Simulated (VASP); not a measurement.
Output of a VASP run:

**OUTCAR**
```
 ion  position               nearest neighbor table
   1  0.333  0.667  0.997-
   2  0.000  0.000  0.561-   4 1.74   3 2.46   3 2.46   3 2.46
   3  0.667  0.333  0.421-   2 2.46   2 2.46   2 2.46
   4  0.000  0.000  0.940-   2 1.74
  LATTYP: Found a hexagonal cell.
 ALAT       =     4.1183864037
 C/A-ratio  =     1.1157210803
 Subroutine PRICEL returns:
 Original cell was already a primitive cell.
 Subroutine GETGRP returns: Found  6 space group operations
The static configuration has the point symmetry C_3v.
The dynamic configuration has the point symmetry C_3v.
 Subroutine INISYM returns: Found  6 space group operations
 Subroutine IBZKPT returns following result:
 Found     27 irreducible k-points:

 Following reciprocal coordinates:
            Coordinates               Weight
  0.000000  0.000000  0.000000      1.000000
  0.166667  0.000000  0.000000      6.000000
  0.333333 -0.000000  0.000000      6.000000
  0.500000  0.000000  0.000000      3.000000
  0.166667  0.166667  0.000000      6.000000
  0.333333  0.166667  0.000000     12.000000
  0.333333  0.333333  0.000000      2.000000
  0.000000  0.000000  0.200000      2.000000
  0.166667  0.000000  0.200000      6.000000
  0.000000  0.166667  0.200000      6.000000
  0.333333 -0.000000  0.200000      6.000000
  0.000000  0.333333  0.200000      6.000000
  0.500000  0.000000  0.200000      6.000000
  0.166667  0.166667  0.200000     12.000000
  0.333333  0.166667  0.200000     12.000000
 -0.166667  0.500000  0.200000     12.000000
  0.333333  0.333333  0.200000      4.000000
  0.000000  0.000000  0.400000      2.000000
  0.166667  0.000000  0.400000      6.000000
  0.000000  0.166667  0.400000      6.000000
  0.333333 -0.000000  0.400000      6.000000
  0.000000  0.333333  0.400000      6.000000
  0.500000  0.000000  0.400000      6.000000
  0.166667  0.166667  0.400000     12.000000
  0.333333  0.166667  0.400000     12.000000
 -0.166667  0.500000  0.400000     12.000000
  0.333333  0.333333  0.400000      4.000000
   k-points           NKPTS =     27   k-points in BZ     NKDIM =     27   number of bands    NBANDS=     23
   number of dos      NEDOS =    301   number of ions     NIONS =      4
   total plane-waves  NPLWV =  23520
   dimension x,y,z NGX =    28 NGY =   28 NGZ =   30
   dimension x,y,z NGXF=    56 NGYF=   56 NGZF=   60
   ions per type =               1   1   1   1
   PREC   = accura    normal or accurate (medium, high low for compatibility)
   ISTART =      0    job   : 0-new  1-cont  2-samecut
   ICHARG =      2    charge: 1-file 2-atom 10-const
   ISPIN  =      1    spin polarized calculation?
   LNONCOLLINEAR =      F non collinear calculations
   LSORBIT =      F    spin-orbit coupling
   INIWAV =      1    electr: 0-lowe 1-rand  2-diag
   ENCUT  =  400.0 eV  29.40 Ry    5.42 a.u.   6.72  6.72  7.49*2*pi/ulx,y,z
   NELM   =    100;   NELMIN=  2; NELMDL= -5     # of ELM steps
   EDIFF  = 0.1E-05   stopping-criterion for ELM
   LREAL  =      F    real-space projection
   NLSPLINE    = F    spline interpolate recip. space projectors
   LMAXMIX     =    4 max onsite mixed and CHGCAR
   VOSKOWN=      0    Vosko Wilk Nusair interpolation
   EDIFFG = -.2E-01   stopping-criterion for IOM
   NSW    =     60    number of steps for IOM
   NBLOCK =      1;   KBLOCK =     60    inner block; outer block
   IBRION =      2    ionic relax: 0-MD 1-quasi-New 2-CG
   NFREE  =      1    steps in history (QN), initial steepest desc. (CG)
   ISIF   =      3    stress and relaxation
   ISYM   =      2    0-nonsym 1-usesym 2-fastsym
   TEIN   =    0.0    initial temperature
   TEBEG  =    0.0;   TEEND  =   0.0 temperature during run
   SMASS  =  -3.00    Nose mass-parameter (am)
   PSTRESS=    0.0 pullay stress
   NELECT =      38.0000    total number of electrons
   EFERMI =   0.00;   METHOD = LEGACY
   ISMEAR =     0;   SIGMA  =   0.05  broadening in eV -4-tet -1-fermi 0-gaus
...
```

OSZICAR:
```
...
DAV:   4    -0.378791537479E+02   -0.10334E-03   -0.78134E-04  1320   0.259E-01    0.209E-02
DAV:   5    -0.378792054756E+02   -0.51728E-04   -0.14460E-04  1431   0.829E-02    0.150E-02
DAV:   6    -0.378792037373E+02    0.17382E-05   -0.26204E-05  1884   0.502E-02    0.385E-03
DAV:   7    -0.378792072496E+02   -0.35123E-05   -0.11107E-05  1354   0.254E-02    0.195E-03
DAV:   8    -0.378792079304E+02   -0.68075E-06   -0.39108E-06  1166   0.153E-02
   7 F= -.37879208E+02 E0= -.37879208E+02  d E =-.132459E-02
       N       E                     dE             d eps       ncg     rms          rms(c)
DAV:   1    -0.378795161100E+02   -0.30886E-03   -0.10934E-02  1417   0.126E+00    0.104E-01
DAV:   2    -0.378793032347E+02    0.21288E-03   -0.84236E-04  1480   0.418E-01    0.528E-02
DAV:   3    -0.378792231586E+02    0.80076E-04   -0.21076E-04  1804   0.180E-01    0.104E-02
DAV:   4    -0.378792325654E+02   -0.94068E-05   -0.67325E-05  1393   0.763E-02    0.615E-03
DAV:   5    -0.378792369294E+02   -0.43639E-05   -0.11996E-05  1450   0.241E-02    0.446E-03
DAV:   6    -0.378792364717E+02    0.45770E-06   -0.20830E-06  1209   0.152E-02
   8 F= -.37879236E+02 E0= -.37879236E+02  d E =-.135313E-02
       N       E                     dE             d eps       ncg     rms          rms(c)
DAV:   1    -0.378805129856E+02   -0.12761E-02   -0.93213E-02  1242   0.322E+00    0.226E-01
DAV:   2    -0.378798017203E+02    0.71127E-03   -0.56309E-03  1557   0.102E+00    0.118E-01
DAV:   3    -0.378793681014E+02    0.43362E-03   -0.11660E-03  1717   0.395E-01    0.233E-02
DAV:   4    -0.378794929221E+02   -0.12482E-03   -0.46906E-04  1417   0.169E-01    0.136E-02
DAV:   5    -0.378795229976E+02   -0.30076E-04   -0.47896E-05  1569   0.495E-02    0.102E-02
DAV:   6    -0.378795223097E+02    0.68792E-06   -0.12545E-05  1624   0.305E-02    0.237E-03
DAV:   7    -0.378795225251E+02   -0.21542E-06   -0.58710E-06  1277   0.188E-02
   9 F= -.37879523E+02 E0= -.37879523E+02  d E =-.286053E-03
       N       E                     dE             d eps       ncg     rms          rms(c)
DAV:   1    -0.378800661902E+02   -0.54388E-03   -0.46171E-02  1242   0.226E+00    0.159E-01
DAV:   2    -0.378797090966E+02    0.35709E-03   -0.27923E-03  1572   0.718E-01    0.828E-02
DAV:   3    -0.378794912750E+02    0.21782E-03   -0.59029E-04  1732   0.278E-01    0.165E-02
DAV:   4    -0.378795572193E+02   -0.65944E-04   -0.24068E-04  1341   0.120E-01    0.959E-03
DAV:   5    -0.378795720537E+02   -0.14834E-04   -0.25958E-05  1660   0.362E-02    0.723E-03
DAV:   6    -0.378795724195E+02   -0.36577E-06   -0.60313E-06  1582   0.207E-02
  10 F= -.37879572E+02 E0= -.37879572E+02  d E =-.335948E-03
       N       E                     dE             d eps       ncg     rms          rms(c)
DAV:   1    -0.378796811288E+02   -0.10908E-03   -0.74109E-02  1242   0.231E+00    0.125E-01
DAV:   2    -0.378797379539E+02   -0.56825E-04   -0.39269E-03  1536   0.640E-01    0.598E-02
DAV:   3    -0.378796963153E+02    0.41639E-04   -0.44415E-04  1444   0.188E-01    0.211E-02
DAV:   4    -0.378797315125E+02   -0.35197E-04   -0.15409E-04  1355   0.845E-02    0.617E-03
DAV:   5    -0.378797420596E+02   -0.10547E-04   -0.25464E-05  1729   0.330E-02    0.434E-03
DAV:   6    -0.378797409361E+02    0.11235E-05   -0.36092E-06  1487   0.150E-02    0.155E-03
DAV:   7    -0.378797417110E+02   -0.77492E-06   -0.18111E-06  1124   0.961E-03
  11 F= -.37879742E+02 E0= -.37879742E+02  d E =-.169292E-03
```

### OUTCAR
```
------------------------ aborting loop because EDIFF is reached ----------------------------------------
  FORCE on cell =-STRESS in cart. coord.  units (eV):
  Direction    XX          YY          ZZ          XY          YZ          ZX
  --------------------------------------------------------------------------------------
  Total       -0.0189159     -0.0189159      0.0566864      0.0000000     -0.0000000      0.0000000
  in kB       -0.4369496     -0.4369497      1.3094326      0.0000000     -0.0000000      0.0000000
  external PRESSURE =       0.1451778 kB  Pullay stress =       0.0000000 kB
  volume of cell :       69.36
      direct lattice vectors                 reciprocal lattice vectors
     4.113323168  0.000000000  0.000000000     0.243112432  0.140361011  0.000000000
    -2.056661584  3.562242784 -0.000000000    -0.000000000  0.280722023  0.000000000
    -0.000000000 -0.000000000  4.733582626    -0.000000000  0.000000000  0.211256479
 POSITION                                       TOTAL-FORCE (eV/Angst)
 -----------------------------------------------------------------------------------
     -0.00000      2.37483      0.00478        -0.000000     -0.000000      0.006860
     -2.05666      3.56224      2.66424         0.000000     -0.000000      0.016879
      2.05666      1.18741      2.02853        -0.000000      0.000000     -0.004843
      4.11332      0.00000      4.38525         0.000000      0.000000     -0.018896
 -----------------------------------------------------------------------------------
    total drift:                                0.000598     -0.000341      0.001776
  FREE ENERGIE OF THE ION-ELECTRON SYSTEM (eV)
  ---------------------------------------------------
  free  energy   TOTEN  =       -37.8797417110 eV

  energy  without entropy=      -37.8797417110  energy(sigma->0) =      -37.87974171

 reached required accuracy - stopping structural energy minimisation
```
(Selected blocks of OUTCAR.)

### POSCAR
```
CaGaGeH
1
    4.1183864037    -0.0000000000     0.0000000000
   -2.0591932019     3.5666276770     0.0000000000
    0.0000000000    -0.0000000000     4.5949705273
Ca Ga Ge H
1 1 1 1
Direct
  0.3333330000   0.6666670000   0.9969263730
  0.0000000000   0.0000000000   0.5607077668
  0.6666670000   0.3333330000   0.4214902966
  0.0000000000   0.0000000000   0.9396755636
```

Task: Reconstruct the remaining input files.

Result: One answer among several that fit: the input of the run itself, r2SCAN meta-GGA, plane waves, VASP's PBE PAW potentials (set 64).

KPOINTS:
```
Automatic mesh
0
Gamma
6 6 5
0 0 0
```

### INCAR
```
SYSTEM = CaGaGeH
PREC = Accurate
ENCUT = 400
EDIFF = 1E-6
NELM = 100
ALGO = Normal
LREAL = .FALSE.
LASPH = .TRUE.
ISMEAR = 0
SIGMA = 0.05
METAGGA = R2SCAN
LMIXTAU = .TRUE.
LMAXMIX = 4
LWAVE = .FALSE.
LCHARG = .FALSE.
IBRION = 2
ISIF = 3
NSW = 60
EDIFFG = -0.02
```

POTCAR, in this order: Ca_sv Ga_d Ge_d H (PBE.64 set). Program: vasp_std.

Energy and stress use the plane-wave basis of the starting cell.

The structure comes from a computed database's CaGaGeH entry (P3m1); how it stands against other phases isn't given here. This run relaxes it. Symmetry was kept, so distortions that lower it aren't found. The start is the result of an earlier pass.
